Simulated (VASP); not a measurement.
Given:

```
Ca
1.0
    0.00000     2.05315     2.05315
    2.05315     0.00000     2.05315
    2.05315     2.05315     0.00000
Ca
1
Direct
  0.00000   0.00000   0.00000
```

Level of theory: LDA (Ceperley-Alder, Perdew-Zunger), VASP's LDA PAW potentials (set 64) (plane waves; VASP 6.6.1). Numerical set-up: 500 eV cut-off, 15×15×15 Γ-centred mesh, first-order Methfessel-Paxton smearing of 0.10 eV, potentials Ca_sv.

Problem. The ions, cell shape and volume at an external pressure of 45.0 GPa are relaxed. Which structure does the run end with?

Solution. 
```
Ca
1.0
    0.00000     2.04990     2.04990
    2.04990     0.00000     2.04990
    2.04990     2.04990     0.00000
Ca
1
Direct
  0.00000   0.00000   0.00000
```
Space group Fm-3m (225), at a tolerance of 0.03 Å.

Problem. How do energy and volume change from the first to the last step?

Solution. The energy (σ→0) changes by +22.9 meV/atom and the volume by -0.5 %, in 3 ionic steps.

The crystal is Ca in the fcc structure, which is hypothetical at this pressure: real calcium has left fcc by then and is simple cubic at room temperature. This run relaxes it under an external pressure of 45 GPa. Symmetry was kept, so distortions that lower it aren't found.
